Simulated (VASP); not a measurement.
All values below come from PBE GGA, VASP's PBE PAW potentials (set 64) (plane waves; VASP).

VASP ran on this input.

File KPOINTS:
```
Automatic mesh
0
Gamma
1 1 1
0 0 0
```

INCAR:
```
! general
SYSTEM      =  C215Si
PREC        =  Normal
ENCUT       =  400
LREAL       =  Auto
LASPH       =  .TRUE.
ISYM        =  0
NELECT      =  865.0

! electronic loop
EDIFF       =  1E-6
NELM        =  100
NELMIN      =  4
ALGO        =  Fast

! smearing
ISMEAR      =  0
SIGMA       =  0.05

! functional
GGA         =  PE

! spin
ISPIN       =  2
MAGMOM      =  216*0.0046
NUPDOWN     =  1

! output
LWAVE       =  .FALSE.
LCHARG      =  .FALSE.
LORBIT      =  11

! other
LHYPERFINE  =  .TRUE.
```

File POSCAR:
```
C215Si
21.4396650
  0.5000000111   0.0000000000   0.0000000000
  0.0000000000   0.5000000111   0.0000000000
  0.0000000000   0.0000000000   0.5000000111
C Si
215 1
Cart
  0.3333841592   0.0000041997   0.4999567764
  0.3749907700   0.0416502291   0.0416112335
  0.4166415495   0.0832595532   0.4999558962
  0.4582680639   0.1248954288   0.0415106070
  0.4166414182   0.4999890427   0.0832227746
  0.4582709173   0.0415442809   0.1248676682
  0.1666428620   0.4997375778   0.4996917636
  0.2081930970   0.0410936126   0.0410371716
  0.2499962761   0.0831924342   0.4998102880
  0.2917070730   0.1249350603   0.0414608221
  0.3334534684   0.1666539909   0.4998038456
  0.3755487355   0.2084463169   0.0410236891
  0.4169046651   0.2500113721   0.4996770432
  0.4583475863   0.2917577708   0.0415089344
  0.2499959656   0.4998691831   0.0831262508
  0.2917150354   0.0415090494   0.1248778370
  0.3333221187   0.0833181872   0.0832710769
  0.3751355437   0.1249229711   0.1248735932
  0.4167734794   0.1666428392   0.0831209818
  0.4583031292   0.2083243651   0.1248330102
  0.3334680705   0.4998584556   0.1665947472
  0.3755727270   0.0410741740   0.2083977356
  0.4167850725   0.0831683975   0.1665996791
  0.4583161676   0.1248685962   0.2082947311
  0.4169221684   0.4997255328   0.2499895964
  0.4583673304   0.0415447053   0.2917498002
  0.4999659136   0.4999761072   0.4999578447
  0.0415279456   0.0415405983   0.0415138120
  0.0831569093   0.0831722312   0.4997245923
  0.1247355324   0.1247625029   0.0411092296
  0.1665282363   0.1665532546   0.4997977418
  0.2082931547   0.2083296840   0.0413648395
  0.2500766061   0.2501068298   0.4997911429
  0.2918641654   0.2918969457   0.0410945876
  0.3334620403   0.3334868900   0.4997115737
  0.3750899045   0.3751142508   0.0414992803
  0.4166671357   0.4166787707   0.4999502720
  0.4583118592   0.4583233596   0.0416099959
  0.0831478251   0.4997609550   0.0831451868
  0.1247344814   0.0411473951   0.1247321037
  0.1666104066   0.0821679946   0.0821304945
  0.2076728613   0.1233782835   0.1233331595
  0.2499845054   0.1666361818   0.0828077015
  0.2932549107   0.2089522478   0.1233151240
  0.3344624306   0.2500189069   0.0821069188
  0.3754820334   0.2918985293   0.1247046641
  0.4168711566   0.3334924597   0.0831226322
  0.4583480472   0.3751035937   0.1248669431
  0.1665332301   0.4998470129   0.1665158801
  0.2083179039   0.0414100299   0.2082845968
  0.2500032382   0.0828550644   0.1665900602
  0.2932734138   0.1233707277   0.2088856995
  0.3337868406   0.1666400981   0.1665757396
  0.3752370248   0.2083283368   0.2082679219
  0.4167880563   0.2501147043   0.1664957711
  0.4583137415   0.2917782374   0.2082850816
  0.2501123262   0.4998503625   0.2500676162
  0.2919076887   0.0411513557   0.2918462011
  0.3344923130   0.0821652539   0.2499657949
  0.3755100785   0.1247585771   0.2918437572
  0.4168009543   0.1665447148   0.2500614369
  0.4583204770   0.2083282109   0.2917333456
  0.3334997285   0.4997678477   0.3334584435
  0.3751187683   0.0415478995   0.3750901354
  0.4168925196   0.0831672468   0.3334625582
  0.4583630085   0.1249036463   0.3750708512
  0.4166825454   0.4999816335   0.4166638294
  0.4583226842   0.0416362774   0.4583071908
  0.4997145224   0.1666474830   0.4996816382
  0.0410579397   0.2082140694   0.0410343036
  0.0831588682   0.2500141352   0.4998078880
  0.1248973272   0.2917298479   0.0414631393
  0.1666214461   0.3334753918   0.4998101612
  0.2084178739   0.3755741214   0.0410341818
  0.2499913165   0.4169260011   0.4996841220
  0.2917409929   0.4583761096   0.0415096543
  0.4997406113   0.0831584935   0.0831313483
  0.0411196635   0.1247495466   0.1247242698
  0.0821350497   0.1666357765   0.0821256048
  0.1233384954   0.2077012651   0.1233349399
  0.1666012582   0.2500118527   0.0828132154
  0.2089181490   0.2932828444   0.1233238996
  0.2499827010   0.3344895085   0.0821176508
  0.2918709978   0.3755091130   0.1247098720
  0.3334664922   0.4168950238   0.0831223891
  0.3750856807   0.4583661500   0.1248622063
  0.4997148790   0.4997219511   0.1666393328
  0.0410647219   0.0410712107   0.2082040732
  0.0821369527   0.0821575316   0.1666118011
  0.1233502250   0.1233675255   0.2076648238
  0.1616070038   0.1616372469   0.1616009190
  0.2549930160   0.2550124817   0.1615798997
  0.2932684511   0.2932833205   0.2076349028
  0.3344748191   0.3344971760   0.1665835207
  0.3755639729   0.3755764838   0.2081748570
  0.4169130662   0.4169283286   0.1666218641
  0.4583180732   0.4583235488   0.2083169157
  0.0831706446   0.4998530192   0.2500028320
  0.1249264742   0.0415050121   0.2917039797
  0.1666279718   0.0828511355   0.2499684477
  0.2089508533   0.1233743588   0.2932049127
  0.2550206519   0.1616376882   0.2549430553
  0.2932795966   0.2077096573   0.2931977691
  0.3337968448   0.2500215922   0.2499481117
  0.3751445523   0.2917357512   0.2916790155
  0.4167887965   0.3334864155   0.2499767396
  0.4582829777   0.3751004463   0.2917401086
  0.1666516726   0.4998613560   0.3334480453
  0.2084536717   0.0410922337   0.3755263845
  0.2500219660   0.0821737060   0.3344226522
  0.2918907780   0.1247716636   0.3754346386
  0.3344861911   0.1666432483   0.3344189475
  0.3755646091   0.2082206219   0.3755152165
  0.4167867133   0.2500211165   0.3334293532
  0.4582789062   0.2917588944   0.3750636565
  0.2500127146   0.4997379614   0.4168832077
  0.2917481302   0.0415693652   0.4583279828
  0.3334784964   0.0831808140   0.4168432097
  0.3750813204   0.1249086176   0.4583243294
  0.4169117120   0.1666564641   0.4168818529
  0.4583137344   0.2083317664   0.4582830172
  0.4999819478   0.3333998809   0.4999596815
  0.0416286318   0.3750121025   0.0416163181
  0.0832517456   0.4166621203   0.4999662267
  0.1248846886   0.4582917107   0.0415230983
  0.4998334334   0.2500108798   0.0831268856
  0.0414774546   0.2917332797   0.1248802167
  0.0832898967   0.3333407072   0.0832753030
  0.1249008572   0.3751506188   0.1248882395
  0.1666175225   0.4167985987   0.0831358135
  0.2083113921   0.4583325411   0.1248367378
  0.4998235243   0.1665377539   0.1665081605
  0.0413826662   0.2083217414   0.2082855736
  0.0828196166   0.2500109414   0.1665948410
  0.1233474845   0.2932793374   0.2089017444
  0.1666106557   0.3338005255   0.1665912861
  0.2083145673   0.3752470519   0.2082797199
  0.2500905657   0.4168104368   0.1665006735
  0.2917707369   0.4583286768   0.2082842222
  0.4998470467   0.0831618081   0.2499997344
  0.0414955350   0.1249154230   0.2917065656
  0.0828319529   0.1666286592   0.2499726938
  0.1233641603   0.2089464193   0.2932115911
  0.1616174684   0.2550115929   0.2549477530
  0.2076996637   0.2932823330   0.2931992853
  0.2500109762   0.3338037577   0.2499475307
  0.2917316981   0.3751517761   0.2916794783
  0.3334795888   0.4167989852   0.2499728286
  0.3751044434   0.4582863806   0.2917342811
  0.0000022845   0.4999887716   0.3333974005
  0.0416547233   0.0416467393   0.3749939076
  0.0833189949   0.0833111951   0.3333138193
  0.1249332998   0.1249296376   0.3750945703
  0.1666358816   0.1666404563   0.3337264502
  0.2083273484   0.2083345086   0.3751611815
  0.2500195451   0.2500194032   0.3337168519
  0.2917256037   0.2917359619   0.3750804645
  0.3333411189   0.3333476295   0.3332900080
  0.3750086896   0.3750151889   0.3749742185
  0.4166671257   0.4166665594   0.3333835993
  0.4583366340   0.4583282444   0.3750198059
  0.0832673603   0.4999975591   0.4166433768
  0.1249041226   0.0415668307   0.4582511134
  0.1666502946   0.0831891131   0.4167440815
  0.2083230282   0.1249015515   0.4582713319
  0.2501010454   0.1665619849   0.4167302100
  0.2917563770   0.2083385237   0.4582638376
  0.3334667336   0.2500256882   0.4167299790
  0.3750827436   0.2917610652   0.4582345616
  0.4166565480   0.3334053693   0.4166259423
  0.4583214354   0.3750258886   0.4583053688
  0.4999760350   0.4166612131   0.0832358253
  0.0415375395   0.4582850517   0.1248826236
  0.4998408206   0.3334854850   0.1666040381
  0.0410654007   0.3755772196   0.2084126260
  0.0831597819   0.4167983304   0.1666164284
  0.1248724047   0.4583280831   0.2083049410
  0.4998352312   0.2501095778   0.2500653407
  0.0411406872   0.2918987149   0.2918544097
  0.0821537156   0.3344894500   0.2499795715
  0.1247601103   0.3755068079   0.2918562409
  0.1665472794   0.4168104010   0.2500758341
  0.2083374028   0.4583312977   0.2917406542
  0.4998506755   0.1666411762   0.3334447270
  0.0410785406   0.2084416692   0.3755252013
  0.0821626085   0.2500141859   0.3344311801
  0.1247653169   0.2918897466   0.3754377640
  0.1666437574   0.3344869820   0.3344241568
  0.2082210528   0.3755724292   0.3755200446
  0.2500270802   0.4167995775   0.3334356632
  0.2917681871   0.4582912564   0.3750653992
  0.4999924250   0.0832591980   0.4166355983
  0.0415516448   0.1249031304   0.4582434806
  0.0831752241   0.1666456306   0.4167413611
  0.1248716179   0.2083319788   0.4582695148
  0.1665448447   0.2501097624   0.4167346340
  0.2083127606   0.2917723803   0.4582668096
  0.2500087661   0.3334786502   0.4167355823
  0.2917462858   0.3750997958   0.4582382464
  0.3333980712   0.4166664886   0.4166282518
  0.3750184374   0.4583346209   0.4583022067
  0.4997252387   0.4169255461   0.2499981152
  0.0415572889   0.4583647219   0.2917527710
  0.4997599174   0.3334886751   0.3334630320
  0.0415438792   0.3751125546   0.3750933166
  0.0831747850   0.4168906432   0.3334709222
  0.1249099155   0.4583705531   0.3750775840
  0.4997231529   0.2500093194   0.4168816135
  0.0415478560   0.2917587967   0.4583248930
  0.0831706986   0.3334839984   0.4168464478
  0.1248946002   0.3750991413   0.4583277715
  0.1666572821   0.4169245179   0.4168869940
  0.2083275005   0.4583348472   0.4582870665
  0.4999814933   0.4166791775   0.4166699501
  0.0416338218   0.4583320755   0.4583134750
  0.2083121972   0.2083325409   0.2082517636
```

POTCAR, in this order: C Si (PBE.64 set). Program: vasp_gam. Read from the step before: WAVECAR.

The run wrote:

File OSZICAR:
```
       N       E                     dE             d eps       ncg     rms          rms(c)
DAV:   1    -0.194160710069E+04   -0.19416E+04   -0.51496E-07  1728   0.101E-03    0.371E-04
RMM:   2    -0.194160710070E+04   -0.68030E-08   -0.10962E-07  1275   0.491E-04    0.268E-04
RMM:   3    -0.194160710070E+04    0.20955E-08   -0.18605E-09   604   0.200E-04    0.128E-04
RMM:   4    -0.194160710069E+04    0.14988E-08   -0.16067E-09   569   0.211E-04
   1 F= -.19416071E+04 E0= -.19415826E+04  d E =-.490167E-01  mag=     1.0000
```

File OUTCAR:
```
------------------------ aborting loop because EDIFF is reached ----------------------------------------
  FORCE on cell =-STRESS in cart. coord.  units (eV):
  Direction    XX          YY          ZZ          XY          YZ          ZX
  --------------------------------------------------------------------------------------
  Total       11.9390651     11.9356857     11.9501710      0.0184192      0.0008119      0.0028684
  in kB       15.5280483     15.5236531     15.5424928      0.0239561      0.0010560      0.0037307
  external PRESSURE =      15.5313981 kB  Pullay stress =       0.0000000 kB
  volume of cell :     1231.87
      direct lattice vectors                 reciprocal lattice vectors
    10.719832738  0.000000000  0.000000000     0.093285038  0.000000000  0.000000000
     0.000000000 10.719832738  0.000000000     0.000000000  0.093285038  0.000000000
     0.000000000  0.000000000 10.719832738     0.000000000  0.000000000  0.093285038
 POSITION                                       TOTAL-FORCE (eV/Angst)
 -----------------------------------------------------------------------------------
      7.14764      0.00009     10.71891         0.000751     -0.000642      0.000934
      8.03968      0.89297      0.89213         0.001311     -0.000338     -0.000417
      8.93266      1.78506     10.71889         0.000735      0.000876      0.000880
      9.82511      2.67772      0.88997        -0.000383      0.001839     -0.002270
      8.93265     10.71960      1.78427        -0.000423      0.002855     -0.000565
      9.82517      0.89070      2.67712        -0.000640     -0.001729      0.001055
      3.57277     10.71421     10.71322        -0.002762      0.000652      0.002028
      4.46359      0.88103      0.87982         0.007468     -0.000981      0.001851
      5.35984      1.78362     10.71577         0.001270     -0.000728      0.000854
      6.25410      2.67857      0.88891         0.001525     -0.002410      0.000477
      7.14913      3.57301     10.71563         0.000714     -0.002970      0.001537
      8.05164      4.46902      0.87953         0.001706     -0.003971      0.002699
      8.93830      5.36016     10.71291        -0.000915      0.000449      0.003279
      9.82682      6.25519      0.88994         0.002271      0.000461     -0.001664
      5.35983     10.71703      1.78220         0.000138     -0.001498      0.003949
      6.25427      0.88994      2.67734        -0.000247      0.001090      0.000868
      7.14631      1.78631      1.78530         0.003750     -0.001758     -0.003617
      8.04278      2.67831      2.67725        -0.001510      0.001300      0.001941
      8.93548      3.57277      1.78209        -0.000998     -0.001268      0.002747
      9.82587      4.46640      2.67638         0.002208      0.001357      0.002934
      7.14944     10.71680      3.57174        -0.000301      0.001048      0.001146
      8.05215      0.88062      4.46798        -0.002216      0.000987     -0.000344
      8.93573      1.78310      3.57184        -0.000779      0.003560     -0.002079
      9.82615      2.67714      4.46577        -0.000124      0.004163     -0.000535
      8.93867     10.71395      5.35969        -0.001880      0.003446     -0.003349
      9.82724      0.89070      6.25502         0.000757     -0.001195     -0.005793
     10.71910     10.71932     10.71893         0.003504      0.002332     -0.000215
      0.89035      0.89062      0.89004         0.002618      0.002726      0.000448
      1.78286      1.78318     10.71393         0.000817     -0.001393      0.004008
      2.67429      2.67487      0.88137         0.005086      0.002823     -0.000658
      3.57031      3.57085     10.71550         0.001541      0.000579      0.003184
      4.46574      4.46652      0.88685         0.005374     -0.001075      0.001299
      5.36156      5.36221     10.71535         0.003361      0.000257      0.002685
      6.25747      6.25817      0.88105        -0.000452     -0.002924      0.001126
      7.14931      7.14985     10.71365         0.002908      0.000521      0.004836
      8.04180      8.04232      0.88973         0.000492     -0.002164      0.002717
      8.93320      8.93345     10.71877        -0.002516     -0.000939      0.000699
      9.82605      9.82630      0.89210         0.001472      0.002697     -0.001733
      1.78266     10.71471      1.78260         0.002397      0.003890     -0.003416
      2.67427      0.88219      2.67421         0.005141      0.000221      0.001420
      3.57207      1.76165      1.76085         0.003268     -0.000436     -0.003512
      4.45244      2.64519      2.64422         0.002670      0.002016      0.003449
      5.35958      3.57262      1.77537         0.001035      0.003802     -0.000896
      6.28729      4.47987      2.64383        -0.003167     -0.000149      0.004140
      7.17076      5.36032      1.76034         0.001840     -0.000853      0.001107
      8.05021      6.25821      2.67363         0.000979     -0.002103      0.004377
      8.93758      7.14997      1.78212        -0.002487     -0.002617      0.000907
      9.82683      8.04210      2.67711         0.003060      0.002737     -0.000354
      3.57042     10.71655      3.57004         0.000576      0.004089     -0.001737
      4.46627      0.88782      4.46555         0.002276      0.002250      0.001845
      5.35999      1.77638      3.57164        -0.004320     -0.000466     -0.000583
      6.28768      2.64503      4.47844         0.000070      0.005260      0.007523
      7.15628      3.57271      3.57133         0.001289      0.001253      0.003193
      8.04496      4.46649      4.46519        -0.004771     -0.000076      0.003804
      8.93580      5.36238      3.56961        -0.000395     -0.004315      0.001591
      9.82609      6.25563      4.46556        -0.000338     -0.001778      0.001764
      5.36232     10.71662      5.36137        -0.003340      0.002542     -0.002330
      6.25840      0.88227      6.25708        -0.006147      0.002396     -0.001948
      7.17140      1.76160      5.35918        -0.000344     -0.001537     -0.003405
      8.05081      2.67478      6.25703        -0.006152      0.002061     -0.000786
      8.93607      3.57066      5.36123        -0.001524      0.002499     -0.000969
      9.82624      4.46649      6.25467        -0.001375      0.000300     -0.003165
      7.15012     10.71486      7.14924        -0.003884      0.002434     -0.003000
      8.04242      0.89077      8.04181        -0.005390      0.000963     -0.005697
      8.93804      1.78308      7.14933        -0.003760      0.001878     -0.003632
      9.82715      2.67789      8.04139         0.001536     -0.001762      0.002728
      8.93353     10.71944      8.93313        -0.005218      0.001168     -0.005709
      9.82628      0.89267      9.82595        -0.000231      0.000422     -0.001953
     10.71371      3.57287     10.71301         0.002107      0.000286      0.004726
      0.88027      4.46404      0.87976         0.001238      0.003277     -0.000121
      1.78290      5.36022     10.71571         0.001290      0.000185      0.002798
      2.67776      6.25459      0.88896         0.003566     -0.000263      0.000099
      3.57231      7.14960     10.71576         0.002273     -0.000280      0.001566
      4.46841      8.05218      0.87976        -0.004944      0.001386      0.000417
      5.35973      8.93875     10.71306         0.004272     -0.001274      0.002356
      6.25483      9.82743      0.88995        -0.001361     -0.000423     -0.001978
     10.71427      1.78289      1.78231         0.004329      0.003727      0.000828
      0.88159      2.67459      2.67405         0.003866      0.004877      0.001672
      1.76095      3.57262      1.76075         0.001576      0.001356     -0.001563
      2.64434      4.45305      2.64426         0.006598     -0.003169      0.003525
      3.57188      5.36017      1.77549         0.003632      0.002003     -0.002323
      4.47914      6.28789      2.64402         0.003524     -0.008637      0.004283
      5.35955      7.17134      1.76057         0.005127      0.001723     -0.001249
      6.25762      8.05079      2.67374        -0.000590     -0.000815      0.002542
      7.14941      8.93809      1.78212         0.000726     -0.003501      0.001746
      8.04171      9.82722      2.67700         0.002799      0.001745     -0.000294
     10.71372     10.71387      3.57269         0.001352      0.003747     -0.007649
      0.88041      0.88055      4.46383         0.001740      0.000439     -0.000579
      1.76099      1.76143      3.57210         0.002791      0.000131     -0.000092
      2.64459      2.64496      4.45226         0.004311      0.006406     -0.002560
      3.46480      3.46545      3.46467        -0.003810     -0.005360     -0.007908
      5.46696      5.46738      3.46422         0.009419      0.013359     -0.008001
      6.28758      6.28790      4.45162        -0.004799     -0.005760      0.002730
      7.17103      7.17151      3.57149        -0.000097     -0.001287      0.003133
      8.05197      8.05223      4.46320        -0.000161     -0.000419      0.002353
      8.93848      8.93880      3.57232        -0.002163     -0.002148     -0.003274
...
```
(Selected blocks of OUTCAR.)

At this cut-off the stress carries a Pulay error, which pulls relaxed volumes low. The cell is charged, with a uniform compensating background.  The supercell is sampled at Γ alone, which is coarse: total energies, pressure and levels can be off, energies of defects by several tenths of an eV.

The cell is a supercell with a defect, built from C (diamond): Si_C, charge -1. The added electron isn't bound to the silicon: it is spread over the cell in conduction-band states, with moments of only about 0.002 μB on the carbon sites. So this run doesn't describe a localised charge state of the defect.
